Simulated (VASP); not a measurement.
Computed with PBEsol GGA, VASP's PBE PAW potentials (set 64) (plane waves; VASP).

The input files of a VASP run:

**INCAR**
```
ALGO = Normal
EDIFF = 1E-7
ENCUT = 400
GGA = PS
ISIF = 2
ISMEAR = -5
LASPH = T
LCHARG = T
LEFG = T
LMAXMIX = 4
LORBIT = 11
LREAL = F
LWAVE = F
NEDOS = 601
NELM = 100
PREC = Accurate
SYSTEM = Al2CdS4
```

POSCAR:
```
Al2CdS4
1
   -2.7579511374     2.7579511837     5.0722981639
    2.7579511374    -2.7579511837     5.0722981639
    2.7579511837     2.7579511374    -5.0722981639
Al Cd S
2 1 4
Direct
  0.5000000000   0.5000000000   0.0000000000
  0.2500000000   0.7500000000   0.5000000000
  0.0000000000   0.0000000000   0.0000000000
  0.4060004561   0.8647346891   0.9975700072
  0.8671646818   0.4084304488   0.0024299928
  0.1352653109   0.1328353182   0.5412657671
  0.5915695512   0.5939995439   0.4587342329
```

File KPOINTS:
```
Automatic
0
gamma
  6 6 6
```

POTCAR, in this order: Al Cd S (PBE.64 set). Program: vasp_std.

Output

### OSZICAR
```
       N       E                     dE             d eps       ncg     rms          rms(c)
DAV:   1     0.209163403723E+03    0.20916E+03   -0.16402E+04  1800   0.118E+03
DAV:   2    -0.200578671013E+02   -0.22922E+03   -0.22633E+03  2268   0.263E+02
DAV:   3    -0.350689400770E+02   -0.15011E+02   -0.14985E+02  2166   0.722E+01
DAV:   4    -0.352968265460E+02   -0.22789E+00   -0.22767E+00  2351   0.944E+00
DAV:   5    -0.353017653077E+02   -0.49388E-02   -0.49370E-02  2328   0.135E+00    0.127E+01
DAV:   6    -0.337485262155E+02    0.15532E+01   -0.34061E+00  2516   0.226E+01    0.986E+00
DAV:   7    -0.336568295040E+02    0.91697E-01   -0.19880E+00  2363   0.786E+00    0.462E+00
DAV:   8    -0.336484796766E+02    0.83498E-02   -0.36136E-01  2091   0.613E+00    0.119E+00
DAV:   9    -0.336411163024E+02    0.73634E-02   -0.68267E-02  2173   0.309E+00    0.302E-01
DAV:  10    -0.336407935994E+02    0.32270E-03   -0.46101E-03  2302   0.532E-01    0.167E-01
DAV:  11    -0.336407680941E+02    0.25505E-04   -0.78088E-04  2307   0.196E-01    0.770E-02
DAV:  12    -0.336407699796E+02   -0.18855E-05   -0.89809E-05  2213   0.729E-02    0.342E-02
DAV:  13    -0.336407833432E+02   -0.13364E-04   -0.56286E-05  2164   0.492E-02    0.179E-02
DAV:  14    -0.336407808097E+02    0.25335E-05   -0.10118E-05  2254   0.292E-02    0.116E-02
DAV:  15    -0.336407814259E+02   -0.61618E-06   -0.50935E-06  2286   0.111E-02    0.932E-03
DAV:  16    -0.336407810065E+02    0.41940E-06   -0.72472E-07  2183   0.477E-03    0.108E-03
DAV:  17    -0.336407810109E+02   -0.43883E-08   -0.27142E-08  1080   0.181E-03
   1 F= -.33640781E+02 E0= -.33640781E+02  d E =0.000000E+00
```

**OUTCAR**
```
------------------------ aborting loop because EDIFF is reached ----------------------------------------
  FORCE on cell =-STRESS in cart. coord.  units (eV):
  Direction    XX          YY          ZZ          XY          YZ          ZX
  --------------------------------------------------------------------------------------
  Total       -0.0187714     -0.0187714     -0.0158449      0.0000001      0.0000000      0.0000000
  in kB       -0.1948813     -0.1948813     -0.1644983      0.0000015      0.0000000      0.0000000
  external PRESSURE =      -0.1847537 kB  Pullay stress =       0.0000000 kB
  volume of cell :      154.33
      direct lattice vectors                 reciprocal lattice vectors
    -2.757951137  2.757951184  5.072298164     0.000000002  0.181294001  0.098574647
     2.757951137 -2.757951184  5.072298164     0.181294001 -0.000000002  0.098574647
     2.757951184  2.757951137 -5.072298164     0.181294002  0.181293999  0.000000000
 POSITION                                       TOTAL-FORCE (eV/Angst)
 -----------------------------------------------------------------------------------
      0.00000      0.00000      5.07230         0.000000     -0.000000     -0.000000
      2.75795     -0.00000      2.53615         0.000000     -0.000000     -0.000000
      0.00000      0.00000      0.00000         0.000000     -0.000000     -0.000000
      4.01642      1.48608      1.38558        -0.000625     -0.017864      0.003656
     -1.25846      1.27187      6.45787         0.000625      0.017864      0.003656
      1.48608      1.49949     -1.38558        -0.017864      0.000625     -0.003656
      1.27187      1.25846      3.68672         0.017864     -0.000625     -0.003656
 -----------------------------------------------------------------------------------
    total drift:                                0.000002      0.000002      0.000002
  FREE ENERGIE OF THE ION-ELECTRON SYSTEM (eV)
  ---------------------------------------------------
  free  energy   TOTEN  =       -33.6407810109 eV

  energy  without entropy=      -33.6407810109  energy(sigma->0) =      -33.64078101

 total charge

# of ion       s       p       d       tot
------------------------------------------
    1        0.375   0.374   0.000   0.749
    2        0.375   0.376   0.000   0.751
    3        0.428   0.333   9.553  10.314
    4        1.324   2.429   0.000   3.752
    5        1.324   2.429   0.000   3.752
    6        1.324   2.429   0.000   3.752
    7        1.324   2.429   0.000   3.752
--------------------------------------------------
tot          6.472  10.798   9.553  26.823

 Electric field gradients after diagonalization (V/A^2)
 (convention: |V_zz| > |V_xx| > |V_yy|)
----------------------------------------------------------------------
 ion       V_xx      V_yy      V_zz     asymmetry (V_yy - V_xx)/ V_zz
----------------------------------------------------------------------
   1       2.238     2.238    -4.476       0.000
   2      -3.049    -3.049     6.098       0.000
   3     -16.743   -16.739    33.481       0.000
   4      37.348    24.571   -61.920       0.206
   5      37.349    24.572   -61.921       0.206
   6      37.349    24.571   -61.920       0.206
   7      37.348    24.572   -61.920       0.206
```
(Selected blocks of OUTCAR.)

The compound is Al2CdS4 in the sg82 structure. It was relaxed first.
